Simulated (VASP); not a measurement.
# A vacancy on the Al site in TiAl3, part 2 of 5

Wanted: what a vacancy on the Al site costs in TiAl3 and how the lattice relaxes round it. The start is a computed cell from the Materials Project.

VASP 6.6.1, plane waves and PAW; the level of theory is named at each step.

So far. Step 2 (Relaxing the host crystal): The run ended after 3 ionic steps, 0.023 eV below its first step, once forces and stress met EDIFFG = -0.02.

## Step 3: The supercell without the defect

Level of this step: LDA; plane waves and PAW (Ti, Al) (VASP).

System of this step: TiAl3. It takes space group I4/mmm (No. 139, tetragonal). Conventional cell: a = 3.779 Å, b = 3.779 Å, c = 8.482 Å, α = 90.00°, β = 90.00°, γ = 90.00°. Nearest to Ti lie 12 Al at 2.67 to 2.84 Å. Nearest to Al lie 8 Al at 2.67 to 2.84 Å and 4 Ti at 2.84 Å. Nearest to Al lie 4 Ti at 2.67 Å and 8 Al at 2.84 Å. Farther neighbours are not listed.

The same cell, mesh and cutoff without the defect give the energy to subtract and, in a gapped host, the band edges to count from, so that most errors cancel.

Contents of INCAR:

```
SYSTEM = TiAl3
PREC = Normal
ENCUT = 300
EDIFF = 1E-05
NELM = 120
ISMEAR = 1
SIGMA = 0.2
LREAL = Auto
ALGO = Fast
GGA = CA
NBANDS = 76
LASPH = .TRUE.
LORBIT = 11
LWAVE = .FALSE.
LCHARG = .FALSE.
KPAR = 4
```

Contents of POSCAR:

```
TiAl3
1.0
   -3.7787338536      3.7787338536      8.4821216914
    3.7787338536     -3.7787338536      8.4821216914
    3.7787338536      3.7787338536     -8.4821216914
Ti Al
8 24
Direct
    0.0000000000      0.0000000000      0.0000000000
    0.0000000000      0.0000000000      0.5000000000
    0.0000000000      0.5000000000      0.0000000000
    0.0000000000      0.5000000000      0.5000000000
    0.5000000000      0.0000000000      0.0000000000
    0.5000000000      0.0000000000      0.5000000000
    0.5000000000      0.5000000000      0.0000000000
    0.5000000000      0.5000000000      0.5000000000
    0.1250000000      0.3750000000      0.2500000000
    0.1250000000      0.3750000000      0.7500000000
    0.1250000000      0.8750000000      0.2500000000
    0.1250000000      0.8750000000      0.7500000000
    0.6250000000      0.3750000000      0.2500000000
    0.6250000000      0.3750000000      0.7500000000
    0.6250000000      0.8750000000      0.2500000000
    0.6250000000      0.8750000000      0.7500000000
    0.3750000000      0.1250000000      0.2500000000
    0.3750000000      0.1250000000      0.7500000000
    0.3750000000      0.6250000000      0.2500000000
    0.3750000000      0.6250000000      0.7500000000
    0.8750000000      0.1250000000      0.2500000000
    0.8750000000      0.1250000000      0.7500000000
    0.8750000000      0.6250000000      0.2500000000
    0.8750000000      0.6250000000      0.7500000000
    0.2500000000      0.2500000000      0.0000000000
    0.2500000000      0.2500000000      0.5000000000
    0.2500000000      0.7500000000      0.0000000000
    0.2500000000      0.7500000000      0.5000000000
    0.7500000000      0.2500000000      0.0000000000
    0.7500000000      0.2500000000      0.5000000000
    0.7500000000      0.7500000000      0.0000000000
    0.7500000000      0.7500000000      0.5000000000
```

Contents of KPOINTS:

```
Automatic mesh
0
Gamma
4 4 4
0 0 0
```

Potentials, in the order of the species: Ti and Al (LDA family, release 64).

The run is started by

```sh
$ mpirun -np 4 vasp_std
```

What it wrote:

```text
[banner, memory and clock lines left out]
running    4 mpi-ranks, on    1 nodes
 distrk:  each k-point on    1 cores,    4 groups
 distr:  one band on    1 cores,    1 groups

 POSCAR found type information on POSCAR TiAl
 POSCAR found :  2 types and      32 ions
 LDA part: xc-table for (Slater(with rela. corr.)+CA(PZ))
 , standard interpolation
 POSCAR, INCAR and KPOINTS ok, starting setup
 FFT: planning ... GRIDC
 FFT: planning ... GRID_SOFT
 FFT: planning ... GRID
 WAVECAR not read
 entering main loop
       N       E                     dE             d eps       ncg     rms          rms(c)
DAV:   1     0.319274702170E+03    0.31927E+03   -0.23853E+04  1992   0.736E+02
DAV:   2    -0.140643858416E+03   -0.45992E+03   -0.43714E+03  1976   0.206E+02
DAV:   3    -0.194448829158E+03   -0.53805E+02   -0.50377E+02  2716   0.614E+01
DAV:   4    -0.196842976550E+03   -0.23941E+01   -0.23639E+01  2584   0.134E+01
DAV:   5    -0.196895021323E+03   -0.52045E-01   -0.51931E-01  2520   0.217E+00    0.403E+01
RMM:   6    -0.182524406357E+03    0.14371E+02   -0.12654E+02  2270   0.372E+01    0.663E+00
RMM:   7    -0.182214253859E+03    0.31015E+00   -0.18481E+01  2155   0.170E+01    0.958E+00
RMM:   8    -0.182423302875E+03   -0.20905E+00   -0.51988E+00  2259   0.379E+00    0.621E+00
RMM:   9    -0.184637840488E+03   -0.22145E+01   -0.20013E+01  2765   0.140E+01    0.141E+01
RMM:  10    -0.182113100034E+03    0.25247E+01   -0.10404E+01  2661   0.106E+01    0.160E+00
RMM:  11    -0.182129207986E+03   -0.16108E-01   -0.58623E-01  2464   0.160E+00    0.837E-01
RMM:  12    -0.182134971305E+03   -0.57633E-02   -0.85237E-02  2355   0.694E-01    0.327E-01
RMM:  13    -0.182135609618E+03   -0.63831E-03   -0.12003E-02  2497   0.321E-01    0.146E-01
RMM:  14    -0.182135994250E+03   -0.38463E-03   -0.96316E-03  2254   0.323E-01    0.178E-01
RMM:  15    -0.182135551084E+03    0.44317E-03   -0.15762E-03  2290   0.180E-01    0.642E-02
RMM:  16    -0.182135584854E+03   -0.33770E-04   -0.44958E-04  2384   0.491E-02    0.830E-02
RMM:  17    -0.182135524712E+03    0.60142E-04   -0.86113E-05  2288   0.352E-02    0.106E-01
RMM:  18    -0.182135538225E+03   -0.13513E-04   -0.28707E-05  1836   0.137E-02    0.113E-01
RMM:  19    -0.182135527396E+03    0.10829E-04   -0.10223E-05  1478   0.107E-02    0.140E-01
RMM:  20    -0.182135634694E+03   -0.10730E-03   -0.12176E-04  2537   0.346E-02    0.169E-01
RMM:  21    -0.182135638101E+03   -0.34077E-05   -0.45971E-06  1391   0.554E-03
   1 F= -.18213564E+03 E0= -.18214894E+03  d E =0.399073E-01
```

Elapsed: 3 min, on 4 MPI ranks of AMD EPYC 7R43, shared host; peak memory 1.1 GiB; 12 min of CPU time.

From OUTCAR (step 3):

```text
  LATTYP: Found a body centered tetragonal cell.
 ALAT       =     7.5574677072
 C/A-ratio  =     2.2446994205

The static configuration has the point symmetry D_4h.

 Found     13 irreducible k-points:

   k-points           NKPTS =     13   k-points in BZ     NKDIM =     13   number of bands    NBANDS=     76

   dimension x,y,z NGX =    42 NGY =   42 NGZ =   42
   dimension x,y,z NGXF=    84 NGYF=   84 NGZF=   84

   ENCUT  =  300.0 eV  22.05 Ry    4.70 a.u.  14.16 14.16 14.16*2*pi/ulx,y,z

   NELECT =     104.0000    total number of electrons

 E-fermi :   6.9716

 k-point     1 :       0.0000    0.0000    0.0000
  band No.  band energies     occupation
    ...
     46       6.6887      2.06243
     47       6.6887      2.06243
     48       6.6887      2.06243
     49       6.6887      2.06243
     50       6.7437      2.06841
     51       7.4837     -0.00176
     52       7.4837     -0.00176
     53       7.4837     -0.00176
     54       7.4837     -0.00176
     55       7.6801     -0.00001
    ...

 k-point     2 :       0.2500    0.0000   -0.0000
  band No.  band energies     occupation
    ...
     45       6.0614      2.00000
     46       6.4150      2.00060
     47       6.4150      2.00060
     48       6.5653      2.01443
     49       6.6647      2.05216
     50       7.1284      0.02828
     51       7.1302      0.02368
     52       7.1302      0.02368
     53       7.2830     -0.05011
     54       7.3229     -0.03232
    ...

  Total       -0.3889908     -0.3889908     -0.7876232      0.0000000     -0.0000000     -0.0000000
  in kB       -1.2864498     -1.2864498     -2.6047857      0.0000000     -0.0000000     -0.0000000
  external PRESSURE =      -1.7258951 kB  Pullay stress =       0.0000000 kB

  energy-cutoff  :      300.00
  volume of cell :      484.46
      direct lattice vectors                 reciprocal lattice vectors
    -3.778733854  3.778733854  8.482121691     0.000000000  0.132319454  0.058947516
     3.778733854 -3.778733854  8.482121691     0.132319454  0.000000000  0.058947516
     3.778733854  3.778733854 -8.482121691     0.132319454  0.132319454  0.000000000

 POSITION                                       TOTAL-FORCE (eV/Angst)
 -----------------------------------------------------------------------------------
      0.00000      0.00000      0.00000        -0.000000      0.000000      0.000000
      1.88937      1.88937     -4.24106        -0.000000      0.000000      0.000000
      1.88937     -1.88937      4.24106        -0.000000      0.000000      0.000000
      3.77873      0.00000      0.00000        -0.000000      0.000000      0.000000
     -1.88937      1.88937      4.24106        -0.000000      0.000000      0.000000
      0.00000      3.77873      0.00000        -0.000000      0.000000      0.000000
      0.00000      0.00000      8.48212        -0.000000      0.000000      0.000000
      1.88937      1.88937      4.24106        -0.000000      0.000000      0.000000
      1.88937      0.00000      2.12053         0.000000     -0.000000      0.000000
      3.77873      1.88937     -2.12053         0.000000     -0.000000      0.000000
      3.77873     -1.88937      6.36159         0.000000     -0.000000     -0.000000
      5.66810     -0.00000      2.12053         0.000000     -0.000000      0.000000
     -0.00000      1.88937      6.36159         0.000000     -0.000000     -0.000000
      1.88937      3.77873      2.12053         0.000000     -0.000000      0.000000
      1.88937     -0.00000     10.60265         0.000000     -0.000000      0.000000
      3.77873      1.88937      6.36159         0.000000     -0.000000      0.000000
      0.00000      1.88937      2.12053        -0.000000      0.000000     -0.000000
      1.88937      3.77873     -2.12053        -0.000000      0.000000     -0.000000
      1.88937     -0.00000      6.36159        -0.000000      0.000000     -0.000000
      3.77873      1.88937      2.12053        -0.000000      0.000000      0.000000
     -1.88937      3.77873      6.36159        -0.000000      0.000000     -0.000000
     -0.00000      5.66810      2.12053        -0.000000      0.000000      0.000000
     -0.00000      1.88937     10.60265        -0.000000      0.000000      0.000000
      1.88937      3.77873      6.36159        -0.000000      0.000000     -0.000000
      0.00000      0.00000      4.24106        -0.000000      0.000000      0.000000
      1.88937      1.88937      0.00000        -0.000000      0.000000      0.000000
      1.88937     -1.88937      8.48212        -0.000000      0.000000      0.000000
      3.77873      0.00000      4.24106        -0.000000      0.000000      0.000000
     -1.88937      1.88937      8.48212        -0.000000      0.000000      0.000000
      0.00000      3.77873      4.24106        -0.000000      0.000000      0.000000
      0.00000      0.00000     12.72318        -0.000000      0.000000      0.000000
      1.88937      1.88937      8.48212        -0.000000      0.000000      0.000000
 -----------------------------------------------------------------------------------
    total drift:                               -0.000000     -0.000000      0.000000

  FREE ENERGIE OF THE ION-ELECTRON SYSTEM (eV)
  ---------------------------------------------------
  free  energy   TOTEN  =      -182.1356381013 eV

  energy  without entropy=     -182.1755454272  energy(sigma->0) =     -182.14894054

 total charge
# of ion       s       p       d       tot
------------------------------------------
    1        0.416   0.587   2.678   3.681
    2        0.416   0.587   2.678   3.681
    3        0.416   0.587   2.678   3.681
    4        0.416   0.587   2.678   3.681
    5        0.416   0.587   2.678   3.681
    6        0.416   0.587   2.678   3.681
    7        0.416   0.587   2.678   3.681
    8        0.416   0.587   2.678   3.681
    9        0.419   0.430   0.000   0.849
   10        0.419   0.430   0.000   0.849
   11        0.419   0.430   0.000   0.849
   12        0.419   0.430   0.000   0.849
   13        0.419   0.430   0.000   0.849
   14        0.419   0.430   0.000   0.849
   15        0.419   0.430   0.000   0.849
   16        0.419   0.430   0.000   0.849
   17        0.419   0.430   0.000   0.849
   18        0.419   0.430   0.000   0.849
   19        0.419   0.430   0.000   0.849
   20        0.419   0.430   0.000   0.849
   21        0.419   0.430   0.000   0.849
   22        0.419   0.430   0.000   0.849
   23        0.419   0.430   0.000   0.849
   24        0.419   0.430   0.000   0.849
   25        0.458   0.395   0.000   0.854
   26        0.458   0.395   0.000   0.854
   27        0.458   0.395   0.000   0.854
   28        0.458   0.395   0.000   0.854
   29        0.458   0.395   0.000   0.854
   30        0.458   0.395   0.000   0.854
   31        0.458   0.395   0.000   0.854
   32        0.458   0.395   0.000   0.854
--------------------------------------------------
tot         13.697  14.741  21.427  49.865

[... 1 part as in an earlier step ...]

[... 7 further parts left out ...]
```

Numbers from this step:

```
electronic cycles       : 21
electrons               : 104
free energy (TOTEN)     : -182.1356 eV
energy at zero smearing : -182.1489 eV
Fermi energy            : 6.972 eV
```

The host is treated as a metal, as its relaxation found a gap under 0.3 eV or none, and only the neutral defect is run.

## Step 4: Reference Al

This step: LDA; plane waves and PAW (Al) (VASP 6.6.1).

System of this step: Al. It takes space group Fm-3m (No. 225, cubic). Conventional cell: a = 4.050 Å, b = 4.050 Å, c = 4.050 Å, α = 90.00°, β = 90.00°, γ = 90.00°. Al has 12 Al at 2.86 Å nearest.

The reference for Al is its crystal, relaxed at the cutoff of the large cell.

Contents of INCAR:

```
SYSTEM = Al
PREC = Normal
ENCUT = 300
EDIFF = 1E-05
NELM = 120
ISMEAR = 1
SIGMA = 0.1
LREAL = Auto
ALGO = Fast
GGA = CA
NBANDS = 7
LORBIT = 11
LWAVE = .FALSE.
LCHARG = .FALSE.
KPAR = 4
LASPH = .TRUE.
IBRION = 2
NSW = 25
ISIF = 3
EDIFFG = -0.02
POTIM = 0.4
```

Contents of POSCAR:

```
Al
1.0
    0.0000000000      2.0250000000      2.0250000000
    2.0250000000      0.0000000000      2.0250000000
    2.0250000000      2.0250000000      0.0000000000
Al
1
Direct
    0.0000000000      0.0000000000      0.0000000000
```

Contents of KPOINTS:

```
Automatic mesh
0
Gamma
11 11 11
0 0 0
```

Potentials, in the order of the species: Al (LDA family, release 64).

The run is started by

```sh
$ mpirun -np 4 vasp_std
```

What it wrote:

```text
[banner, memory and clock lines left out]
running    4 mpi-ranks, on    1 nodes
 distrk:  each k-point on    1 cores,    4 groups
 distr:  one band on    1 cores,    1 groups

 POSCAR found type information on POSCAR Al
 POSCAR found :  1 types and       1 ions
|                                                                             |
|               ----> ADVICE to this user running VASP <----                  |
|                                                                             |
|     You have a (more or less) 'small supercell' and for smaller cells       |
|     it is recommended to use the reciprocal-space projection scheme!        |
|     The real-space optimization is not efficient for small cells and it     |
|     is also less accurate ...                                               |
|     Therefore, set LREAL=.FALSE. in the INCAR file.                         |
|                                                                             |

 LDA part: xc-table for (Slater(with rela. corr.)+CA(PZ))
 , standard interpolation
 POSCAR, INCAR and KPOINTS ok, starting setup
 FFT: planning ... GRIDC
 FFT: planning ... GRID_SOFT
 FFT: planning ... GRID
 WAVECAR not read
 entering main loop
       N       E                     dE             d eps       ncg     rms          rms(c)
DAV:   1    -0.344301958404E+01   -0.34430E+01   -0.64193E+02   924   0.139E+02
DAV:   2    -0.421359540732E+01   -0.77058E+00   -0.75538E+00  1148   0.158E+01
DAV:   3    -0.421689682425E+01   -0.33014E-02   -0.32936E-02  1029   0.100E+00
DAV:   4    -0.421690001444E+01   -0.31902E-05   -0.31895E-05  1162   0.277E-02
DAV:   5    -0.421690001494E+01   -0.49495E-09   -0.10365E-08  1085   0.373E-04    0.139E+00
RMM:   6    -0.419945858483E+01    0.17441E-01   -0.17696E-03   784   0.219E-01    0.796E-01
RMM:   7    -0.418818614011E+01    0.11272E-01   -0.48591E-03   784   0.356E-01    0.135E-01
RMM:   8    -0.418819758935E+01   -0.11449E-04   -0.28128E-04   784   0.109E-01    0.424E-02
RMM:   9    -0.418820093730E+01   -0.33480E-05   -0.27143E-05   778   0.378E-02
   1 F= -.41882009E+01 E0= -.41877267E+01  d E =-.418820E+01
 curvature:   0.00 expect dE= 0.000E+00 dE for cont linesearch  0.000E+00
 trial: gam= 0.00000 g(F)=  0.000E+00 g(S)=  0.182E-01 ort = 0.000E+00 (trialstep = 0.100E+01)
 search vector abs. value=  0.182E-01
 bond charge predicted
       N       E                     dE             d eps       ncg     rms          rms(c)
DAV:   1    -0.419894893585E+01   -0.10751E-01   -0.11140E-01   959   0.147E+00    0.241E-01
RMM:   2    -0.419829688688E+01    0.65205E-03   -0.44179E-04   784   0.162E-01    0.112E-01
RMM:   3    -0.419787388938E+01    0.42300E-03   -0.17053E-04   784   0.671E-02    0.329E-02
RMM:   4    -0.419787093237E+01    0.29570E-05   -0.31821E-05   757   0.338E-02
   2 F= -.41978709E+01 E0= -.41974541E+01  d E =-.967000E-02
 trial-energy change:   -0.009670  1 .order   -0.009452   -0.018172   -0.000733
 step:   1.0390(harm=  1.0420)  dis= 0.00000  next Energy=    -4.197885 (dE=-0.968E-02)
 reached required accuracy - stopping structural energy minimisation
```

Wall time 1.8 s (4 MPI ranks); peak memory 0.26 GiB; 4.1 s of CPU time.

Parts of OUTCAR (step 4):

```text
  LATTYP: Found a face centered cubic cell.
 ALAT       =     4.0500000000

 Subroutine GETGRP returns: Found 48 space group operations
 (whereof 48 operations were pure point group operations)

The static configuration has the point symmetry O_h .

 Found     56 irreducible k-points:

   k-points           NKPTS =     56   k-points in BZ     NKDIM =     56   number of bands    NBANDS=      7

   dimension x,y,z NGX =    12 NGY =   12 NGZ =   12
   dimension x,y,z NGXF=    24 NGYF=   24 NGZF=   24

   ENCUT  =  300.0 eV  22.05 Ry    4.70 a.u.   4.04  4.04  4.04*2*pi/ulx,y,z

   NELECT =       3.0000    total number of electrons

 E-fermi :   8.2208

 k-point     1 :       0.0000    0.0000    0.0000
  band No.  band energies     occupation
      1      -3.1668      2.00000
      2      21.0253      0.00000
      3      21.0254      0.00000
      4      21.0254      0.00000
      5      22.6287      0.00000
      6      22.6287      0.00000
    ...

 k-point     2 :       0.0909    0.0000    0.0000
  band No.  band energies     occupation
      1      -2.9367      2.00000
      2      18.0893      0.00000
      3      20.3999      0.00000
      4      20.3999      0.00000
      5      23.3193      0.00000
      6      23.6020      0.00000
    ...

  Total       -0.0159719     -0.0159719     -0.0159719     -0.0000000     -0.0000000     -0.0000000
  in kB       -1.6137541     -1.6137541     -1.6137541     -0.0000000     -0.0000000     -0.0000000
  external PRESSURE =      -1.6137541 kB  Pullay stress =       0.0000000 kB

  energy-cutoff  :      300.00
  volume of cell :       15.86
      direct lattice vectors                 reciprocal lattice vectors
    -0.000000000  1.994038054  1.994038054    -0.250747471  0.250747471  0.250747471
     1.994038054 -0.000000000  1.994038054     0.250747471 -0.250747471  0.250747471
     1.994038054  1.994038054  0.000000000     0.250747471  0.250747471 -0.250747471

 POSITION                                       TOTAL-FORCE (eV/Angst)
 -----------------------------------------------------------------------------------
      0.00000      0.00000      0.00000        -0.000000     -0.000000      0.000000
 -----------------------------------------------------------------------------------
    total drift:                               -0.000000     -0.000000      0.000000

  FREE ENERGIE OF THE ION-ELECTRON SYSTEM (eV)
  ---------------------------------------------------
  free  energy   TOTEN  =        -4.1978709324 eV

  energy  without entropy=       -4.1966204843  energy(sigma->0) =       -4.19745412

 total charge
# of ion       s       p       d       tot
------------------------------------------
    1        0.442   0.362   0.000   0.804

[... 1 part as in an earlier step ...]

[... 7 further parts left out ...]
```

CONTCAR:

```
Al
   1.00000000000000
    -0.0000000000000000    1.9940380536518985    1.9940380536518985
     1.9940380536518982   -0.0000000000000000    1.9940380536518985
     1.9940380536518982    1.9940380536518985    0.0000000000000000
  Al
     1
Direct
     0.0000000000000000    0.0000000000000000    0.0000000000000000
```

The k-mesh is coarse for a metal. The run keeps the 48 symmetry operations of its start, so it cannot find a distortion of lower symmetry.

Step by step:

```tsv
step	energy less that of the first step (eV)	largest force (eV/Å)	pressure (GPa)	volume (Å³)
1	0.0000	0.0000	-3.82	16.61
2	-0.0097	0.0000	-0.16	15.86
```

```tsv
conventional cell, symmetrised	before	after	change
a (Å)	4.050	3.988	-1.5 %
b (Å)	4.050	3.988	-1.5 %
c (Å)	4.050	3.988	-1.5 %
volume (Å³/atom)	16.61	15.86	-4.5 %
```

The relaxed structure:

```
Al
1.0
     0.00000    1.99404    1.99404
     1.99404    0.00000    1.99404
     1.99404    1.99404    0.00000
Al
1
Direct
  0.00000 0.00000 0.00000
```

Numbers from this step:

- electronic cycles: 13
- electrons: 3
- free energy (TOTEN): -4.198 eV
- energy at zero smearing: -4.197 eV
- Fermi energy: 8.221 eV

The run ended after 2 ionic steps, 0.010 eV below its first step, once forces and stress met EDIFFG = -0.02.

Energy at zero smearing: -4.19745 eV.

(Part 2 of 5 ends here.)

[Lines on the potential files, build, host, timing and source positions are cut from VASP's logs without a mark.]

[Logs are printed without paths, hosts, clocks, repeated set-up lines and the standing remarks that a program may print on its own settings, such as how far it seeks lower states.]

[Hosts, paths, dates, database ids (printed as entryN), source tags and the programs' standing remarks are cut or masked in the printed files.]

[In band tables of VASP the shares of atoms and orbitals are scaled to a sum of 1 inside the atoms' spheres.]

[Runs that stopped without an error message from VASP are left out.]
